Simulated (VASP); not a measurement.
Here is the system:

```
CELL_PARAMETERS angstrom
      3.58298     0.00000     0.00000
      0.00000     5.06709     0.00000
      0.00000     0.00000    25.68142
ATOMIC_POSITIONS crystal
  Zr 0.00000 0.00000 0.32560
  Zr 0.50000 0.50000 0.39536
  Zr 0.00000 0.00000 0.46512
  Zr 0.50000 0.50000 0.53488
  Zr 0.00000 0.00000 0.60464
  Zr 0.50000 0.50000 0.67439
  O  0.50000 0.25000 0.32560
  O  0.00000 0.25000 0.39536
  O  0.00000 0.75000 0.39536
  O  0.50000 0.75000 0.32560
  O  0.50000 0.25000 0.46512
  O  0.00000 0.25000 0.53488
  O  0.00000 0.75000 0.53488
  O  0.50000 0.75000 0.46512
  O  0.50000 0.25000 0.60464
  O  0.00000 0.25000 0.67439
  O  0.00000 0.75000 0.67439
  O  0.50000 0.75000 0.60464
```

These are PBEsol GGA, VASP's PBE PAW potentials (set 64) (plane waves; VASP 6.6.1) values and carry that method's errors. Run with PREC = Normal, LREAL = Auto, EDIFF = 1E-5, 450 eV cut-off, 6×4×1 Γ-centred mesh, Gaussian smearing of 0.050 eV, potentials Zr_sv O.

Question: The ions are relaxed. What does this cell relax into?

Answer: 
```
CELL_PARAMETERS angstrom
      3.58298     0.00000     0.00000
      0.00000     5.06709     0.00000
      0.00000     0.00000    25.68142
ATOMIC_POSITIONS crystal
  Zr 0.00000 0.00000 0.33483
  Zr 0.50000 0.50000 0.38668
  Zr 0.00000 0.00000 0.47038
  Zr 0.50000 0.50000 0.52962
  Zr 0.00000 0.00000 0.61332
  Zr 0.50000 0.50000 0.66517
  O  0.50000 0.24054 0.32398
  O  0.00000 0.25314 0.39539
  O  0.00000 0.74686 0.39539
  O  0.50000 0.75946 0.32398
  O  0.50000 0.24817 0.46466
  O  0.00000 0.25183 0.53534
  O  0.00000 0.74817 0.53534
  O  0.50000 0.75183 0.46466
  O  0.50000 0.24686 0.60461
  O  0.00000 0.25946 0.67602
  O  0.00000 0.74054 0.67602
  O  0.50000 0.75314 0.60461
```

Question: How much energy does the relaxation gain?

Answer: The energy (σ→0) changes by -89.2 meV/atom, in 12 ionic steps.

The cell is a thin slab with vacuum, built from ZrO2 (fluorite, the high-temperature cubic form, which is unstable at 0 K; the monoclinic form is the stable one): (110) face.
